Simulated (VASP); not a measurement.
All values below come from PBEsol GGA, VASP's PBE PAW potentials (set 64) (plane waves; VASP).

VASP input:

File POSCAR:
```
GdN
1
    0.0000000000     2.4884550000     2.4884550000
    2.4884550000     0.0000000000     2.4884550000
    2.4884550000     2.4884550000     0.0000000000
Gd N
1 1
Direct
 -0.0040110000  -0.0088270000  -0.0103990000
  0.5040110000   0.5088270000   0.5103990000
```

**INCAR**
```
# general
SYSTEM =GdN
PREC   =Accurate
ENCUT  =400
LREAL  =.FALSE.
LASPH  =.TRUE.

# electronic loop
EDIFF  =1E-6
NELM   =100
ALGO   =Normal
LMAXMIX=6

# smearing
ISMEAR =0
SIGMA  =0.1

# functional
GGA    =PS

# spin
ISPIN  =2

# ions
ISIF   =2

# output
LWAVE  =.FALSE.
LCHARG =.FALSE.
LORBIT =11
```

File KPOINTS:
```
Automatic
0
Gamma
7 7 7
0 0 0
```

POTCAR, in this order: Gd N (PBE.64 set). Program: vasp_std. The INCAR's line for the spin-polarised start is left out here.

What VASP printed:

**OSZICAR**
```
       N       E                     dE             d eps       ncg     rms          rms(c)
DAV:   1     0.110763630321E+03    0.11076E+03   -0.73289E+03 16681   0.464E+03
DAV:   2    -0.683372314096E+01   -0.11760E+03   -0.10509E+03 16333   0.349E+02
DAV:   3    -0.230459857825E+02   -0.16212E+02   -0.15713E+02 19178   0.121E+02
DAV:   4    -0.248612794371E+02   -0.18153E+01   -0.17953E+01 25417   0.309E+01
DAV:   5    -0.249188533164E+02   -0.57574E-01   -0.57451E-01 22143   0.625E+00    0.421E+01
DAV:   6    -0.302366334749E+02   -0.53178E+01   -0.57133E+01 19945   0.201E+02    0.181E+02
DAV:   7    -0.236553070149E+02    0.65813E+01   -0.60023E+01 18234   0.111E+02    0.712E+01
DAV:   8    -0.243158714698E+02   -0.66056E+00   -0.63599E+00 22779   0.122E+02    0.453E+01
DAV:   9    -0.337774710459E+02   -0.94616E+01   -0.27024E+01 20664   0.113E+02    0.772E+01
DAV:  10    -0.400255059352E+02   -0.62480E+01   -0.76196E+00 24447   0.476E+01    0.123E+02
DAV:  11    -0.286091464448E+02    0.11416E+02   -0.25885E+01 19502   0.910E+01    0.454E+01
DAV:  12    -0.241211901707E+02    0.44880E+01   -0.16786E+01 22441   0.777E+01    0.240E+01
DAV:  13    -0.242183710343E+02   -0.97181E-01   -0.14735E+00 25284   0.790E+00    0.330E+01
DAV:  14    -0.240775710609E+02    0.14080E+00   -0.19781E-01 20483   0.141E+01    0.347E+01
DAV:  15    -0.240890306805E+02   -0.11460E-01   -0.27820E-01 17220   0.151E+01    0.321E+01
DAV:  16    -0.240641251885E+02    0.24905E-01   -0.19966E+00 17616   0.462E+01    0.127E+01
DAV:  17    -0.240106150914E+02    0.53510E-01   -0.71465E-01 19214   0.504E+01    0.109E+01
DAV:  18    -0.240643080830E+02   -0.53693E-01   -0.58843E-01 24733   0.257E+01    0.167E+01
DAV:  19    -0.241281659522E+02   -0.63858E-01   -0.20980E-01 23936   0.713E+00    0.196E+01
DAV:  20    -0.241457720497E+02   -0.17606E-01   -0.30122E-02 25302   0.181E+00    0.199E+01
DAV:  21    -0.241462626588E+02   -0.49061E-03   -0.44501E-03 22279   0.191E+00    0.189E+01
DAV:  22    -0.242281065374E+02   -0.81844E-01   -0.56677E-02 17842   0.535E+00    0.197E+01
DAV:  23    -0.241738228708E+02    0.54284E-01   -0.12648E-01 18202   0.135E+01    0.154E+01
DAV:  24    -0.240497960361E+02    0.12403E+00   -0.30776E-01 17871   0.245E+01    0.756E+00
DAV:  25    -0.240487894558E+02    0.10066E-02   -0.13417E-01 25664   0.659E+00    0.634E+00
DAV:  26    -0.240579619639E+02   -0.91725E-02   -0.41887E-02 24213   0.364E+00    0.582E+00
DAV:  27    -0.240591895415E+02   -0.12276E-02   -0.31298E-03 25919   0.721E-01    0.581E+00
DAV:  28    -0.240590374297E+02    0.15211E-03   -0.20677E-03 22812   0.633E-01    0.549E+00
DAV:  29    -0.240530800648E+02    0.59574E-02   -0.31382E-03 19959   0.111E+00    0.500E+00
DAV:  30    -0.240458632845E+02    0.72168E-02   -0.47672E-03 19193   0.203E+00    0.482E+00
DAV:  31    -0.240435161058E+02    0.23472E-02   -0.47931E-03 20884   0.153E+00    0.445E+00
DAV:  32    -0.240410179780E+02    0.24981E-02   -0.24678E-03 16988   0.238E+00    0.402E+00
DAV:  33    -0.240400626601E+02    0.95532E-03   -0.14503E-02 18378   0.361E+00    0.283E+00
DAV:  34    -0.240403506194E+02   -0.28796E-03   -0.35206E-03 24344   0.187E+00    0.215E+00
DAV:  35    -0.240407441254E+02   -0.39351E-03   -0.94306E-04 23981   0.112E+00    0.204E+00
DAV:  36    -0.240407867345E+02   -0.42609E-04   -0.68076E-04 25126   0.401E-01    0.158E+00
DAV:  37    -0.240405157348E+02    0.27100E-03   -0.37960E-04 19709   0.669E-01    0.137E+00
DAV:  38    -0.240404252488E+02    0.90486E-04   -0.91747E-05 21799   0.286E-01    0.121E+00
DAV:  39    -0.240404416821E+02   -0.16433E-04   -0.23324E-05 23497   0.723E-02    0.972E-01
DAV:  40    -0.240403968602E+02    0.44822E-04   -0.15053E-05 16041   0.182E-01    0.915E-01
DAV:  41    -0.240403108127E+02    0.86047E-04   -0.43185E-05 14514   0.373E-01    0.766E-01
DAV:  42    -0.240402786011E+02    0.32212E-04   -0.20915E-05 25100   0.154E-01    0.700E-01
DAV:  43    -0.240402536554E+02    0.24946E-04   -0.99494E-06 16039   0.146E-01    0.567E-01
DAV:  44    -0.240402590229E+02   -0.53675E-05   -0.75681E-06 18848   0.464E-02    0.495E-01
DAV:  45    -0.240402674910E+02   -0.84682E-05   -0.74137E-06 14597   0.385E-02    0.413E-01
DAV:  46    -0.240402624200E+02    0.50710E-05   -0.50956E-06 15692   0.820E-02    0.370E-01
DAV:  47    -0.240402545673E+02    0.78527E-05   -0.14080E-05 13614   0.169E-01    0.265E-01
DAV:  48    -0.240402521860E+02    0.23813E-05   -0.83295E-06 21601   0.992E-02    0.189E-01
DAV:  49    -0.240402492121E+02    0.29738E-05   -0.12261E-06 11351   0.645E-02    0.118E-01
DAV:  50    -0.240402484417E+02    0.77040E-06   -0.21039E-06 10725   0.580E-02
   1 F= -.24040248E+02 E0= -.24040086E+02  d E =-.324354E-03  mag=     7.0004
```

### OUTCAR
```
------------------------ aborting loop because EDIFF is reached ----------------------------------------
  FORCE on cell =-STRESS in cart. coord.  units (eV):
  Direction    XX          YY          ZZ          XY          YZ          ZX
  --------------------------------------------------------------------------------------
  Total       -1.3472105     -1.4813202     -1.5191542     -0.0181842     -0.0129235     -0.0167024
  in kB      -70.0368620    -77.0087655    -78.9756247     -0.9453346     -0.6718503     -0.8682999
  external PRESSURE =     -75.3404174 kB  Pullay stress =       0.0000000 kB
  volume of cell :       30.82
      direct lattice vectors                 reciprocal lattice vectors
     0.000000000  2.488455000  2.488455000    -0.200927885  0.200927885  0.200927885
     2.488455000  0.000000000  2.488455000     0.200927885 -0.200927885  0.200927885
     2.488455000  2.488455000  0.000000000     0.200927885  0.200927885 -0.200927885
 POSITION                                       TOTAL-FORCE (eV/Angst)
 -----------------------------------------------------------------------------------
      4.92907      4.94105      4.94496         0.109610      0.070022      0.058340
      2.53630      2.52431      2.52040        -0.109610     -0.070022     -0.058340
 -----------------------------------------------------------------------------------
    total drift:                                0.000031      0.000029      0.000092
  FREE ENERGIE OF THE ION-ELECTRON SYSTEM (eV)
  ---------------------------------------------------
  free  energy   TOTEN  =       -24.0402484417 eV

  energy  without entropy=      -24.0399240876  energy(sigma->0) =      -24.04008626

 total charge

# of ion       s       p       d       f       tot
--------------------------------------------------
    1        2.033   5.637   0.547   6.998  15.214
    2        1.258   2.324   0.000   0.000   3.583
--------------------------------------------------
tot          3.291   7.961   0.547   6.998  18.797

 magnetization (x)

# of ion       s       p       d       f       tot
--------------------------------------------------
    1       -0.004  -0.070   0.081   6.803   6.810
    2       -0.007  -0.070   0.000   0.000  -0.078
--------------------------------------------------
tot         -0.011  -0.141   0.081   6.803   6.733
```
(Selected blocks of OUTCAR.)

At this cut-off the stress carries a Pulay error, which pulls relaxed volumes low. The run has a spin-polarised start. Other spin orders were not tried in this run.

The structure comes from a computed database's GdN entry; how it stands against other phases isn't given here. The cell was not relaxed at this level, atoms are displaced from their ideal sites. The run is one of a series of settings (GGA = PS against the base run), some of them coarse on purpose.
